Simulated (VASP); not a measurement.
# YGe2 (Fd-3m) in VASP: a series of runs, part 3 of 3

VASP 6.6.1. Earlier steps stand in the parts before.

### Step 5. Relaxation of cell and atoms, r2SCAN

This run uses another cell than the first one, of 22.27 Å³/atom.

Contents of POSCAR:

```
YGe2
1.0
    0.0000000000      4.0575064177      4.0575064177
    4.0575064177      0.0000000000      4.0575064177
    4.0575064177      4.0575064177      0.0000000000
Y Ge
2 4
Direct
    0.0000000000      0.0000000000      0.0000000000
    0.2500000000      0.2500000000      0.2500000000
    0.6250000000      0.6250000000      0.6250000000
    0.1250000000      0.6250000000      0.6250000000
    0.6250000000      0.6250000000      0.1250000000
    0.6250000000      0.1250000000      0.6250000000
```

Contents of INCAR.step1:

```
  PREC = Accurate
  ENCUT = 600
  ISMEAR = 0
  SIGMA = 0.1
  LREAL = F
  LASPH = T
  NELM = 80
  GGA = PE
  ALGO = Normal
  EDIFF = 1E-4
  LWAVE = T
  LCHARG = F
```

Contents of INCAR.step2:

```
  PREC = Accurate
  ENCUT = 600
  EDIFF = 1E-6
  ISMEAR = 0
  SIGMA = 0.1
  LREAL = F
  LASPH = T
  NELM = 80
  ALGO = Normal
  ISIF = 3
  LWAVE = F
  LCHARG = F
  METAGGA = R2SCAN
  LMIXTAU = T
  IBRION = 2
  NSW = 90
  EDIFFG = -0.04
  ISTART = 1
```

Contents of KPOINTS:

```
regular mesh
0
Gamma
  4 4 4
```

Potentials or basis: VASP PAW PBE potentials, release 64 (Y_sv, Ge_d).

Started as:

```sh
> cat potpaw_PBE.64/Y_sv/POTCAR potpaw_PBE.64/Ge_d/POTCAR > POTCAR
> cp INCAR.step1 INCAR
> mpirun -np 1 vasp_std > vasp.out
> cp INCAR.step2 INCAR
> mpirun -np 1 vasp_std > vasp.out
```

OUTCAR:

```text
PREC = Accurate
   ENCUT = 600
   EDIFF = 1E-6
   ISMEAR = 0
   LREAL = F
   LASPH = T
   NELM = 80
   ISIF = 3
   METAGGA = R2SCAN
   IBRION = 2
   NSW = 90
   EDIFFG = -0.04
   ISTART = 1

 ion  position               nearest neighbor table
   1  0.000  0.000  0.000-   4 3.36   5 3.36   6 3.36   3 3.36   3 3.36   3 3.36   6 3.36   4 3.36
                             6 3.36   5 3.36   4 3.36   5 3.36   2 3.51   2 3.51   2 3.51   2 3.51
   2  0.250  0.250  0.250-   4 3.36   5 3.36   6 3.36   3 3.36   3 3.36   3 3.36   4 3.36   4 3.36
                             5 3.36   6 3.36   5 3.36   6 3.36   1 3.51   1 3.51   1 3.51   1 3.51
   3  0.625  0.625  0.625-   4 2.87   5 2.87   6 2.87   5 2.87   6 2.87   4 2.87   1 3.36   2 3.36
                             1 3.36   2 3.36   1 3.36   2 3.36
   4  0.125  0.625  0.625-   3 2.87   5 2.87   6 2.87   3 2.87   5 2.87   6 2.87   1 3.36   2 3.36
                             2 3.36   1 3.36   2 3.36   1 3.36
   5  0.625  0.625  0.125-   3 2.87   3 2.87   4 2.87   6 2.87   6 2.87   4 2.87   1 3.36   2 3.36
                             1 3.36   2 3.36   1 3.36   2 3.36
   6  0.625  0.125  0.625-   3 2.87   5 2.87   3 2.87   4 2.87   5 2.87   4 2.87   1 3.36   2 3.36
                             1 3.36   2 3.36   1 3.36   2 3.36

  LATTYP: Found a face centered cubic cell.
 ALAT       =     8.1150128354

  Lattice vectors:

 A1 = (   0.0000000000,   4.0575064177,   4.0575064177)
 A2 = (   4.0575064177,   0.0000000000,   4.0575064177)
 A3 = (   4.0575064177,   4.0575064177,   0.0000000000)

Analysis of symmetry for initial positions (statically):
=====================================================================
 Subroutine PRICEL returns:
 Original cell was already a primitive cell.

 Routine SETGRP: Setting up the symmetry group for a
 face centered cubic supercell.

 Subroutine GETGRP returns: Found 48 space group operations
 (whereof 24 operations were pure point group operations)
 out of a pool of 48 trial point group operations.

The static configuration has the point symmetry T_d .
 The point group associated with its full space group is O_h .

Analysis of symmetry for dynamics (positions and initial velocities):
=====================================================================
 Subroutine PRICEL returns:
 Original cell was already a primitive cell.

 Routine SETGRP: Setting up the symmetry group for a
 face centered cubic supercell.

 Subroutine GETGRP returns: Found 48 space group operations
 (whereof 24 operations were pure point group operations)
 out of a pool of 48 trial point group operations.

The dynamic configuration has the point symmetry T_d .
 The point group associated with its full space group is O_h .

 Subroutine INISYM returns: Found 48 space group operations
 (whereof 24 operations are pure point group operations),
 and found     1 'primitive' translations

----------------------------------------------------------------------------------------

                                     Primitive cell

  volume of cell :     133.6004

  direct lattice vectors                    reciprocal lattice vectors
     0.000000000  4.057506418  4.057506418    -0.123228394  0.123228394  0.123228394
     4.057506418  0.000000000  4.057506418     0.123228394 -0.123228394  0.123228394
     4.057506418  4.057506418  0.000000000     0.123228394  0.123228394 -0.123228394

  length of vectors
     5.738180605  5.738180605  5.738180605     0.213437840  0.213437840  0.213437840

  position of ions in fractional coordinates (direct lattice)
     0.000000000  0.000000000  0.000000000
     0.250000000  0.250000000  0.250000000
     0.625000000  0.625000000  0.625000000
     0.125000000  0.625000000  0.625000000
[... 32 lines left out ...]

 Subroutine IBZKPT returns following result:
 ===========================================

 Found      8 irreducible k-points:

 Following reciprocal coordinates:
            Coordinates               Weight
  0.000000  0.000000  0.000000      1.000000
  0.250000  0.000000  0.000000      8.000000
  0.500000  0.000000  0.000000      4.000000
  0.250000  0.250000  0.000000      6.000000
  0.500000  0.250000  0.000000     24.000000
 -0.250000  0.250000  0.000000     12.000000
  0.500000  0.500000  0.000000      3.000000
 -0.250000  0.500000  0.250000      6.000000
   k-points           NKPTS =      8   k-points in BZ     NKDIM =      8   number of bands    NBANDS=     46
   number of dos      NEDOS =    301   number of ions     NIONS =      6
   total plane-waves  NPLWV = 110592
   dimension x,y,z NGX =    48 NGY =   48 NGZ =   48
   dimension x,y,z NGXF=    96 NGYF=   96 NGZF=   96
   ions per type =               2   4
   NGX,Y,Z   is equivalent  to a cutoff of  13.91, 13.91, 13.91 a.u.
   NGXF,Y,Z  is equivalent  to a cutoff of  27.81, 27.81, 27.81 a.u.
 SYSTEM =  unknown system
   PREC   = accura    normal or accurate (medium, high low for compatibility)
   ISTART =      1    job   : 0-new  1-cont  2-samecut
   ICHARG =      0    charge: 1-file 2-atom 10-const
   ISPIN  =      1    spin polarized calculation?
   LNONCOLLINEAR =      F non collinear calculations
   LSORBIT =      F    spin-orbit coupling
   LASPH  =      T    aspherical Exc in radial PAW
   ENCUT  =  600.0 eV  44.10 Ry    6.64 a.u.  11.46 11.46 11.46*2*pi/ulx,y,z
   NELM   =     80;   NELMIN=  2; NELMDL=  0     # of ELM steps
   EDIFF  = 0.1E-05   stopping-criterion for ELM
   LREAL  =      F    real-space projection
   EDIFFG = -.4E-01   stopping-criterion for IOM
   NSW    =     90    number of steps for IOM
   IBRION =      2    ionic relax: 0-MD 1-quasi-New 2-CG
   NFREE  =      1    steps in history (QN), initial steepest desc. (CG)
   ISIF   =      3    stress and relaxation
   ISYM   =      2    0-nonsym 1-usesym 2-fastsym
   POTIM  = 0.5000    time-step for ionic-motion
   TEBEG  =    0.0;   TEEND  =   0.0 temperature during run
   PSTRESS=    0.0 pullay stress
   NELECT =      78.0000    total number of electrons
   NUPDOWN=      -1.0000    fix difference up-down
   EMIN   =  10.00;   EMAX   =-10.00  energy-range for DOS
   EFERMI =   0.00;   METHOD = LEGACY
   ISMEAR =     0;   SIGMA  =   0.10  broadening in eV -4-tet -1-fermi 0-gaus
   EFERMI_NEDOS =   21; number of points for ismear=-14 and -15
   IALGO  =     38    algorithm
   IMIX   =      4    mixing-type and parameters
     AMIX     =   0.40;   BMIX     =  1.00
     AMIX_MAG =   1.60;   BMIX_MAG =  1.00
  volume/ion in A,a.u.               =      22.27       150.26
  Fermi-wavevector in a.u.,A,eV,Ry     =   1.368266  2.585648 25.472166  1.872151
  Thomas-Fermi vector in A             =   2.494245
   LORBIT       =      0    0 simple, 1 ext, 2 COOP (PROOUT), +10 PAW based schemes
   METAGGA = R2SCAN    functional components
   LHFCALC =     F    Hartree Fock is set to
   AEXX    =    0.0000 exact exchange contribution
   IVDW    =     0    specifies the selected vdW correction
   LEPSILON=     F    determine dielectric tensor
   LRPA    =     F    only Hartree local field effects (RPA)
 conjugate gradient relaxation of ions
 non-spin polarized calculation
 Gauss-broadening in eV      SIGMA  =   0.10
  energy-cutoff  :      600.00
  volume of cell :      133.60
 maximum number of plane-waves:      4520
 NGX is ok and might be reduce to    48
   NGX = 23   NGY = 23   NGZ = 23

--------------------------------------- Ionic step        1  -------------------------------------------

 number of electron      78.0000037 magnetization

 Free energy of the ion-electron system (eV)
  ---------------------------------------------------
  ext. energy  EPLUGINS =         0.00000000
  ---------------------------------------------------
  free energy    TOTEN  =       -97.44183276 eV

  energy without entropy =      -97.40514093  energy(sigma->0) =      -97.42348685

------------------------ aborting loop because EDIFF is reached ----------------------------------------

  FORCE on cell =-STRESS in cart. coord.  units (eV):
  Direction    XX          YY          ZZ          XY          YZ          ZX
  --------------------------------------------------------------------------------------
  -------------------------------------------------------------------------------------
  Total       -3.5455860     -3.5455860     -3.5455860     -0.0000000     -0.0000000      0.0000000
  in kB      -42.5197759    -42.5197759    -42.5197759     -0.0000000     -0.0000000      0.0000000
  external PRESSURE =     -42.5197759 kB  Pullay stress =       0.0000000 kB
[... 67 lines left out ...]
--------------------------------------- Ionic step        3  -------------------------------------------

 number of electron      77.9999982 magnetization

 Free energy of the ion-electron system (eV)
  ---------------------------------------------------
  ext. energy  EPLUGINS =         0.00000000
  ---------------------------------------------------
  free energy    TOTEN  =       -97.58861575 eV

  energy without entropy =      -97.55946724  energy(sigma->0) =      -97.57404149

 E-fermi :   6.2740     XC(G=0): -12.0019

 val. band max:        6.2579385978   @ k =   0.5000   0.2500   0.0000
 cond. band min:       6.3936709440   @ k =  -0.2500   0.5000   0.2500
 fundamental gap:      0.1357323462
 Fermi energy:         6.2739911599

 k-point     1 :       0.0000    0.0000    0.0000
  band No.  band energies     occupation
      1     -38.3906      2.00000
      2     -38.3108      2.00000
      3     -19.0508      2.00000
      4     -18.9796      2.00000
      5     -18.9796      2.00000
      6     -18.9796      2.00000
[... 414 lines left out ...]
  FREE ENERGIE OF THE ION-ELECTRON SYSTEM (eV)
  ---------------------------------------------------
  free  energy   TOTEN  =       -97.5886157461 eV

  energy  without entropy=      -97.5594672406  energy(sigma->0) =      -97.57404149

 reached required accuracy - stopping structural energy minimisation
```

Wall time 6.4 min (1 thread of Intel Xeon 6975P-C (Granite Rapids), shared host); peak memory 0.4 GiB.

What came out:

* Free energy: -97.5886 eV
* Relaxed volume: 20.59 Å³/atom
* Relaxed cell: a = 5.590 Å, b = 5.590 Å, c = 5.590 Å, α = 60.00°, β = 60.00°, γ = 60.00°
* Space group after relaxing (to 0.1 Å): Fd-3m (No. 227)
* Energy gained by relaxing: 24.5 meV/atom
* Ionic steps: 3
* Pressure after relaxing: 0.0 GPa
* Band gap on the k mesh: zero (bands 39 and 40 overlap by 1.42 eV)

Step by step:
```csv
step,energy change (eV),largest force (eV/Å),pressure (GPa),volume (Å³)
1,0.0000,0.0000,-4.25,133.60
2,-0.1450,0.0000,0.60,122.50
3,-0.1468,0.0000,-0.01,123.53
```

Final structure:
```cif
data_structure
_symmetry_space_group_name_H-M 'P 1'
_symmetry_Int_Tables_number 1
_cell_length_a 5.5902
_cell_length_b 5.5902
_cell_length_c 5.5902
_cell_angle_alpha 60.000
_cell_angle_beta 60.000
_cell_angle_gamma 60.000
_cell_volume 123.53
loop_
_atom_site_label
_atom_site_type_symbol
_atom_site_fract_x
_atom_site_fract_y
_atom_site_fract_z
_atom_site_occupancy
Y1 Y 0.00000 0.00000 0.00000 1
Y2 Y 0.25000 0.25000 0.25000 1
Ge1 Ge 0.62500 0.62500 0.62500 1
Ge2 Ge 0.12500 0.62500 0.62500 1
Ge3 Ge 0.62500 0.62500 0.12500 1
Ge4 Ge 0.62500 0.12500 0.62500 1
```

Levels at points of the mesh, in eV from the Fermi level:
```tsv
k point	band 36	band 37	band 38	band 39	band 40	band 41
(0.00, 0.00, 0.00)	-4.24	-3.53	-3.53	0.31	1.53	1.53
(0.50, 0.00, 0.00)	-1.16	-1.16	-0.39	-0.22	-0.22	0.76
(0.50, 0.50, 0.00)	-1.09	-0.21	-0.21	-0.13	-0.13	0.12
```

Caveat: the PAW data sets were made with another functional, which shifts forces and pressure a little.

### Step 6. The runs side by side

| task | cell | k mesh | cutoff (eV) | gap on the mesh (eV) | pressure (GPa) |
| --- | --- | --- | --- | --- | --- |
| single point | a = 5.600 Å, angles 60.0°, 6 atoms | 4 × 4 × 4 | 520 | none | -0.4 |
| single point | a = 5.738 Å, angles 60.0°, 6 atoms | 4 × 4 × 4 | 520 | none | -4.3 |
| single point | a = 5.602 Å, angles 60.0°, 6 atoms | 8 × 8 × 8 | 520 | none | -0.1 |
| relaxation of cell and atoms | relaxed from a = 5.738 Å, angles 60.0°, 6 atoms | 4 × 4 × 4 | 600 | none | 0.0 |

Alike in all rows: level r2SCAN; potentials or basis VASP PAW PBE potentials, release 64 (Y_sv, Ge_d); no spin polarisation; smearing gaussian 0.1 eV.

Caveats: the PAW data sets were made with another functional, which shifts forces and pressure a little; the cell stands under tension (at least some runs).

Total energies depend on the potentials used, so only differences within one code and one set of settings carry meaning.

The gap in the log of VASP goes by the Fermi energy; the results here count the filled bands.